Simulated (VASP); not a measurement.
Method: PBE GGA, VASP's PBE PAW potentials (set 64) (plane waves; VASP).

VASP input:

### INCAR
```
! general
SYSTEM      =  Ga31As32
PREC        =  Normal
ENCUT       =  400
LREAL       =  Auto
LASPH       =  .TRUE.
ISYM        =  0
NELECT      =  255.0

! electronic loop
EDIFF       =  1E-6
NELM        =  100
NELMIN      =  4
ALGO        =  Fast
LMAXMIX     =  4

! smearing
ISMEAR      =  0
SIGMA       =  0.05

! functional
GGA         =  PE

! spin
ISPIN       =  2
MAGMOM      =  63*0.0159
NUPDOWN     =  1

! output
LWAVE       =  .TRUE.
LCHARG      =  .FALSE.
LORBIT      =  11

! other
LHYPERFINE  =  .TRUE.
```

File POSCAR:
```
Ga31As32
1.0
 11.5222104216   0.0000000000   0.0000000000
  0.0000000000  11.5222104216   0.0000000000
  0.0000000000   0.0000000000  11.5222104216
Ga As
31 32
Direct
  0.5002020673   0.0003824381   0.0002774650
  0.7490347041   0.2509943123   0.9993369296
  0.7491377927   0.9994265858   0.2509077814
  0.0002028794   0.9997123223   0.9999226801
  0.2512144150   0.2509844028   0.0003789519
  0.5000765169   0.5001483720   0.0002953949
  0.7489700603   0.7486622989   0.0003834040
  0.2514045909   0.0004894870   0.2513073227
  0.5062251043   0.2551986487   0.2552317827
  0.7450239254   0.4940306851   0.2550882165
  0.5001341003   0.0002164350   0.5002869426
  0.7450290949   0.2551609371   0.4940609988
  0.7488189191   0.0004038275   0.7488344975
  0.9998057390   0.4994749062   0.0004126721
  0.2511939212   0.7488219070   0.9997293555
  0.0006148973   0.2508452205   0.2509857819
  0.2549117068   0.5057578763   0.2550319487
  0.4942865597   0.7454842905   0.2547943858
  0.9998717477   0.0004859593   0.4999499922
  0.2550700805   0.2552001830   0.5061186077
  0.7452746117   0.7452877145   0.5058021445
  0.2511528831   0.9996111992   0.7490415118
  0.4941402290   0.2553099367   0.7450665054
  0.7453749449   0.5055397983   0.7454383547
  0.9996168058   0.7486878176   0.2511895735
  0.9999656098   0.5001401815   0.5001796112
  0.2544895639   0.7456856170   0.4941745118
  0.9994444621   0.2509990419   0.7489604063
  0.2546356288   0.4941350089   0.7456785058
  0.5057263241   0.7455404972   0.7456671377
  0.0003951001   0.7487761876   0.7489528169
  0.6248882497   0.1253669418   0.1252799892
  0.8747260781   0.3751828905   0.1252954254
  0.8747545533   0.1252949578   0.3752759337
  0.1255351405   0.1251863692   0.1253204973
  0.3754711322   0.3753652079   0.1269057223
  0.6246912167   0.6247503254   0.1269143786
  0.8748084192   0.8744767842   0.1252997226
  0.3755834306   0.1271365160   0.3756478241
  0.6136129198   0.3870281732   0.3868101087
  0.8731865404   0.6246573671   0.3754560441
  0.6246377530   0.1271613461   0.6247576289
  0.8732626879   0.3753979812   0.6247166356
  0.8747035245   0.1252297553   0.8746783007
  0.1250995883   0.6246461424   0.1251795131
  0.3753502207   0.8750942128   0.1251060509
  0.1266608623   0.3753536708   0.3754728674
  0.3856768187   0.6148901210   0.3860759681
  0.6247760243   0.8734749793   0.3754139817
  0.1252021171   0.1252690052   0.6248619155
  0.3859606294   0.3868625161   0.6143125580
  0.6143690599   0.6146783518   0.6149150385
  0.8749751377   0.8750390636   0.6247929325
  0.3754946141   0.1252524194   0.8748468404
  0.6246392304   0.3754766199   0.8734176069
  0.8750015876   0.6245563974   0.8750382358
  0.1248727893   0.8752464573   0.3752644359
  0.1267235652   0.6247567661   0.6248011104
  0.3753307024   0.8734596213   0.6248221384
  0.1248925466   0.3752154291   0.8751365887
  0.3753716754   0.6247722616   0.8735714919
  0.6247945575   0.8751136503   0.8751853163
  0.1254546409   0.8745446029   0.8746920071
```

File KPOINTS:
```
Automatic mesh
0
Gamma
1 1 1
0 0 0
```

POTCAR, in this order: Ga As (PBE.64 set). Program: vasp_gam. Read from the step before: WAVECAR.

The resulting files:

File OSZICAR:
```
       N       E                     dE             d eps       ncg     rms          rms(c)
DAV:   1    -0.248832087859E+03   -0.24883E+03   -0.24394E-05   744   0.887E-03    0.537E-03
RMM:   2    -0.248832086387E+03    0.14719E-05   -0.48119E-06   535   0.361E-03    0.236E-03
RMM:   3    -0.248832086307E+03    0.79452E-07   -0.14291E-06   456   0.171E-03    0.124E-03
RMM:   4    -0.248832086311E+03   -0.34270E-08   -0.44829E-07   293   0.877E-04
   1 F= -.24883209E+03 E0= -.24880594E+03  d E =-.522845E-01  mag=     1.0000
```

**OUTCAR**
```
------------------------ aborting loop because EDIFF is reached ----------------------------------------
  FORCE on cell =-STRESS in cart. coord.  units (eV):
  Direction    XX          YY          ZZ          XY          YZ          ZX
  --------------------------------------------------------------------------------------
  Total       12.5581328     12.5702033     12.6015012     -0.1979270      0.0792445     -0.4708022
  in kB       13.1531038     13.1657461     13.1985269     -0.2073043      0.0829989     -0.4931075
  external PRESSURE =      13.1724589 kB  Pullay stress =       0.0000000 kB
  volume of cell :     1529.70
      direct lattice vectors                 reciprocal lattice vectors
    11.522210422  0.000000000  0.000000000     0.086788903  0.000000000  0.000000000
     0.000000000 11.522210422  0.000000000     0.000000000  0.086788903  0.000000000
     0.000000000  0.000000000 11.522210422     0.000000000  0.000000000  0.086788903
 POSITION                                       TOTAL-FORCE (eV/Angst)
 -----------------------------------------------------------------------------------
      5.76343      0.00441      0.00320         0.000999      0.003173     -0.000380
      8.63054      2.89201     11.51457        -0.002879      0.003016      0.001670
      8.63172     11.51560      2.89101        -0.001648     -0.006882      0.005593
      0.00234     11.51890     11.52132         0.000003      0.001818      0.004304
      2.89455      2.89190      0.00437         0.005983      0.008461      0.014772
      5.76199      5.76281      0.00340        -0.001699     -0.000048      0.005269
      8.62979      8.62624      0.00442        -0.001029      0.007543      0.008268
      2.89674      0.00564      2.89562        -0.001541      0.014046      0.002392
      5.83283      2.94045      2.94083        -0.003773     -0.007580     -0.010701
      8.58432      5.69233      2.93918         0.000875     -0.001689      0.003132
      5.76265      0.00249      5.76441         0.001531      0.005438     -0.000248
      8.58438      2.94002      5.69267        -0.002699      0.005275     -0.001895
      8.62805      0.00465      8.62823        -0.004235      0.014024     -0.001996
     11.51997      5.75505      0.00475         0.004018      0.002991      0.001913
      2.89431      8.62808     11.51909        -0.001572      0.000539     -0.006758
      0.00708      2.89029      2.89191         0.005672      0.003727      0.003478
      2.93715      5.82745      2.93853         0.001577     -0.002189      0.004236
      5.69527      8.58963      2.93579        -0.000454     -0.003922      0.008354
     11.52073      0.00560      5.76053         0.001824     -0.001075      0.004555
      2.93897      2.94047      5.83161        -0.008519     -0.001832     -0.010101
      8.58721      8.58736      5.82796        -0.003703      0.001967     -0.000392
      2.89384     11.51773      8.63061         0.006358     -0.006167     -0.001603
      5.69359      2.94173      8.58481         0.001451     -0.006250      0.003987
      8.58837      5.82494      8.58910        -0.007960      0.009785     -0.002831
     11.51780      8.62654      2.89426        -0.002601      0.009217      0.000000
     11.52181      5.76272      5.76317         0.003885      0.000083      0.000206
      2.93228      8.59195      5.69398         0.001631     -0.002172      0.007358
     11.51581      2.89206      8.62968        -0.001451      0.004458     -0.002035
      2.93397      5.69353      8.59186        -0.002504      0.001683     -0.006010
      5.82709      8.59027      8.59173        -0.001049     -0.001813     -0.001974
      0.00455      8.62756      8.62959         0.011438      0.001814     -0.005211
      7.20009      1.44450      1.44350         0.004005     -0.008859     -0.001064
     10.07878      4.32294      1.44368         0.008135     -0.009380     -0.001515
     10.07911      1.44367      4.32401         0.006872     -0.005272     -0.008227
      1.44644      1.44242      1.44397        -0.002951      0.009491      0.004116
      4.32626      4.32504      1.46223        -0.004022      0.001517     -0.000372
      7.19782      7.19850      1.46233         0.002229     -0.001583      0.002007
     10.07973     10.07591      1.44373        -0.007157      0.005203      0.002899
      4.32755      1.46489      4.32829        -0.001879     -0.009290     -0.002851
      7.07018      4.45942      4.45691         0.003006     -0.017691     -0.016295
     10.06104      7.19743      4.32608         0.007691      0.000913     -0.000643
      7.19721      1.46518      7.19859         0.004595     -0.011286     -0.001296
     10.06192      4.32541      7.19812         0.011669     -0.005355     -0.000121
     10.07852      1.44292     10.07823         0.000043     -0.000564     -0.000355
      1.44142      7.19730      1.44234         0.001312      0.003085      0.000738
      4.32486     10.08302      1.44150        -0.003814      0.002506     -0.001631
      1.45941      4.32490      4.32628        -0.000035      0.003737     -0.001146
      4.44385      7.08489      4.44845         0.001145     -0.012128     -0.000325
      7.19880     10.06436      4.32560        -0.005062      0.008822      0.000633
      1.44261      1.44338      7.19979        -0.003279     -0.004370     -0.000718
      4.44712      4.45751      7.07824        -0.007403     -0.010065     -0.006705
      7.07889      7.08245      7.08518        -0.010128     -0.003075     -0.010594
     10.08165     10.08238      7.19900         0.002843      0.002870     -0.001006
      4.32653      1.44318     10.08017        -0.011302     -0.003934      0.006272
      7.19722      4.32632     10.06370         0.001735     -0.005243      0.010802
     10.08195      7.19627     10.08237         0.005498      0.010220      0.004508
      1.43881     10.08477      4.32388         0.000789     -0.001351      0.000409
      1.46014      7.19858      7.19909        -0.004409      0.001165     -0.002118
      4.32464     10.06419      7.19933         0.000389      0.006820     -0.004516
      1.43904      4.32331     10.08351         0.003067     -0.004190      0.002057
      4.32511      7.19876     10.06547        -0.003180     -0.004819      0.003117
      7.19901     10.08324     10.08407         0.000913      0.003054      0.001206
      1.44551     10.07669     10.07839         0.000756      0.001609     -0.004620
 -----------------------------------------------------------------------------------
    total drift:                               -0.013130     -0.046088     -0.047003
  FREE ENERGIE OF THE ION-ELECTRON SYSTEM (eV)
  ---------------------------------------------------
  free  energy   TOTEN  =      -248.8320863108 eV

  energy  without entropy=     -248.7798018381  energy(sigma->0) =     -248.80594407

 total charge

# of ion       s       p       d       tot
------------------------------------------
    1        1.074   1.141   0.127   2.342
    2        1.067   1.140   0.125   2.332
    3        1.067   1.139   0.125   2.331
    4        1.066   1.138   0.123   2.327
    5        1.068   1.138   0.125   2.331
    6        1.065   1.141   0.124   2.330
    7        1.068   1.139   0.125   2.332
    8        1.068   1.138   0.124   2.330
    9        1.073   1.120   0.121   2.314
   10        1.073   1.122   0.121   2.317
   11        1.065   1.140   0.124   2.329
   12        1.073   1.121   0.121   2.316
   13        1.068   1.139   0.125   2.331
   14        1.074   1.142   0.127   2.342
   15        1.068   1.140   0.125   2.332
   16        1.067   1.138   0.125   2.330
   17        1.073   1.121   0.121   2.314
   18        1.073   1.123   0.121   2.317
   19        1.074   1.141   0.127   2.341
   20        1.073   1.120   0.121   2.314
   21        1.072   1.123   0.121   2.317
...
```
(Selected blocks of OUTCAR.)

The cell is charged, with a uniform compensating background.  The supercell is sampled at Γ alone, which is coarse: total energies, pressure and levels can be off, energies of defects by several tenths of an eV.

The cell is a supercell with a defect, built from GaAs (zinc blende): vac_Ga, charge -2.
